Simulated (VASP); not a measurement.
All values below come from PBE GGA, VASP's PBE PAW potentials (set 64) (plane waves; VASP).

The input files of a VASP run:

### KPOINTS
```
Automatic mesh
0
Gamma
6 6 3
0 0 0
```

### POSCAR
```
Cl
1
    2.2400000000    -3.1200000000     0.0000000000
    2.2400000000     3.1200000000     0.0000000000
    0.0000000000     0.0000000000     8.2600000000
Cl
4
Direct
  0.8960970000   0.8909010000   0.8984540000
  0.6170860000   0.6075930000   0.3953400000
  0.3687330000   0.3739790000   0.6088420000
  0.1180830000   0.1275270000   0.0973640000
```

**INCAR**
```
ALGO = Normal
EDIFF = 1E-6
ENCUT = 300
GGA = PE
ISIF = 2
ISMEAR = 0
LASPH = T
LCHARG = F
LREAL = F
LWAVE = F
NELM = 100
PREC = Accurate
SIGMA = 0.02
SYSTEM = Cl
```

POTCAR, in this order: Cl (PBE.64 set). Program: vasp_std.

Output

File OSZICAR:
```
       N       E                     dE             d eps       ncg     rms          rms(c)
DAV:   1     0.153907966572E+03    0.15391E+03   -0.91483E+03  2016   0.845E+02
DAV:   2     0.183987759865E+01   -0.15207E+03   -0.14987E+03  2932   0.203E+02
DAV:   3    -0.759131703949E+01   -0.94312E+01   -0.94093E+01  2370   0.619E+01
DAV:   4    -0.770199012883E+01   -0.11067E+00   -0.11062E+00  2574   0.781E+00
DAV:   5    -0.770340182462E+01   -0.14117E-02   -0.14115E-02  2362   0.862E-01    0.165E+01
DAV:   6    -0.735425153641E+01    0.34915E+00   -0.24890E-01  2210   0.333E+00    0.108E+01
DAV:   7    -0.724613167671E+01    0.10812E+00   -0.54913E-01  2264   0.483E+00    0.873E-01
DAV:   8    -0.723375741516E+01    0.12374E-01   -0.67695E-02  2138   0.184E+00    0.418E-01
DAV:   9    -0.723390774575E+01   -0.15033E-03   -0.17425E-03  2616   0.291E-01    0.139E-01
DAV:  10    -0.723401765308E+01   -0.10991E-03   -0.33498E-04  2570   0.128E-01    0.350E-02
DAV:  11    -0.723400639657E+01    0.11257E-04   -0.62109E-05  2262   0.565E-02    0.150E-02
DAV:  12    -0.723400793893E+01   -0.15424E-05   -0.21597E-05  2656   0.320E-02    0.470E-03
DAV:  13    -0.723400825706E+01   -0.31813E-06   -0.24973E-06  1600   0.117E-02
   1 F= -.72340083E+01 E0= -.72340083E+01  d E =-.577865E-16
```

OUTCAR:
```
------------------------ aborting loop because EDIFF is reached ----------------------------------------
  FORCE on cell =-STRESS in cart. coord.  units (eV):
  Direction    XX          YY          ZZ          XY          YZ          ZX
  --------------------------------------------------------------------------------------
  Total        0.2509771      0.5307025      0.5777270      0.0491167     -0.0110271      2.0614909
  in kB        3.4828276      7.3645979      8.0171603      0.6815962     -0.1530238     28.6074632
  external PRESSURE =       6.2881953 kB  Pullay stress =       0.0000000 kB
  volume of cell :      115.45
      direct lattice vectors                 reciprocal lattice vectors
     2.240000000 -3.120000000  0.000000000     0.223214286 -0.160256410  0.000000000
     2.240000000  3.120000000  0.000000000     0.223214286  0.160256410  0.000000000
     0.000000000  0.000000000  8.260000000     0.000000000  0.000000000  0.121065375
 POSITION                                       TOTAL-FORCE (eV/Angst)
 -----------------------------------------------------------------------------------
      4.00288     -0.01621      7.42123        -0.666473     -0.004213     -1.189102
      2.74328     -0.02962      3.26551        -0.425544      0.045456      0.697678
      1.66367      0.01637      5.02903         0.414668     -0.044011     -0.710253
      0.55017      0.02947      0.80423         0.677348      0.002768      1.201677
 -----------------------------------------------------------------------------------
    total drift:                               -0.000704      0.000356     -0.000386
  FREE ENERGIE OF THE ION-ELECTRON SYSTEM (eV)
  ---------------------------------------------------
  free  energy   TOTEN  =        -7.2340082571 eV

  energy  without entropy=       -7.2340082571  energy(sigma->0) =       -7.23400826
```
(Selected blocks of OUTCAR.)

**OUTCAR**
```
 val. band max:       -0.5450828622   @ k =   0.0000   0.0000   0.0000

 cond. band min:       1.8090916387   @ k =   0.0000   0.0000   0.0000


 Fermi energy:        -0.4387972499

 k-point     1 :       0.0000    0.0000    0.0000
  band No.  band energies     occupation
      1     -17.7219      2.00000
      2     -16.6293      2.00000
      3     -13.2146      2.00000
      4     -12.5994      2.00000
      5      -6.0413      2.00000
      6      -4.9636      2.00000
      7      -3.5175      2.00000
      8      -3.1264      2.00000
      9      -2.8459      2.00000
     10      -2.4610      2.00000
     11      -1.2250      2.00000
     12      -0.8071      2.00000
     13      -0.6317      2.00000
     14      -0.5451      2.00000
     15       1.8091      0.00000
     16       2.9196      0.00000
     17       6.2912      0.00000
     18       6.7839      0.00000

 k-point     2 :       0.1667    0.0000    0.0000
  band No.  band energies     occupation
      1     -17.6894      2.00000
      2     -16.5953      2.00000
      3     -13.1730      2.00000
      4     -12.6374      2.00000
      5      -6.0219      2.00000
      6      -5.0432      2.00000
      7      -3.6992      2.00000
      8      -3.2558      2.00000
      9      -3.0766      2.00000
     10      -2.6031      2.00000
     11      -1.0920      2.00000
     12      -0.7856      2.00000
     13      -0.6925      2.00000
     14      -0.6086      2.00000
     15       1.8421      0.00000
     16       2.8875      0.00000
     17       6.7966      0.00000
     18       7.2105      0.00000

 k-point     3 :       0.0000    0.1667    0.0000
  band No.  band energies     occupation
      1     -17.6880      2.00000
      2     -16.5968      2.00000
      3     -13.1725      2.00000
      4     -12.6384      2.00000
      5      -6.0242      2.00000
      6      -5.0399      2.00000
      7      -3.7022      2.00000
      8      -3.2635      2.00000
      9      -3.0747      2.00000
...
```

At this cut-off the stress carries a Pulay error, which pulls relaxed volumes low.

The structure is a typed Cl crystal. The cell was not relaxed at this level, atoms are displaced from their ideal sites.
